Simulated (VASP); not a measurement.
Given:

```
CELL_PARAMETERS angstrom
      3.53339    -2.03922    -0.07000
      3.53339     2.03922    -0.07000
      2.42291     0.00000     3.28293
ATOMIC_POSITIONS crystal
  Sb 0.25057 0.25057 0.25057
  Sb 0.74943 0.74943 0.74943
```

The numbers are results of r2SCAN meta-GGA, VASP's PBE PAW potentials (set 64) (plane waves; VASP 6.6.1), not measurements. Settings: 500 eV cut-off, 11×11×11 Γ-centred mesh, first-order Methfessel-Paxton smearing of 0.10 eV, potentials Sb.

Energy and stress use the plane-wave basis of the starting cell.

The ions, cell shape and volume at an external pressure of 30.0 GPa are relaxed. Give the cell that the relaxation ends in.

```
CELL_PARAMETERS angstrom
      3.46228    -1.99695    -0.06785
      3.46228     1.99695    -0.06785
      2.37482     0.00000     3.21559
ATOMIC_POSITIONS crystal
  Sb 0.25006 0.25006 0.25006
  Sb 0.74994 0.74994 0.74994
```
Space group Pm-3m (221), at a tolerance of 0.03 Å.

How do energy and volume change from the first to the last step?

The energy (σ→0) changes by +224.2 meV/atom and the volume by -6.0 %, in 7 ionic steps.

The crystal is Sb in the cell of the A7 structure, which compression has made all but simple cubic. This run relaxes it under an external pressure of 30 GPa. Real antimony takes other structures at such pressures, which weren't tried here. Symmetry was kept, so distortions that lower it aren't found.
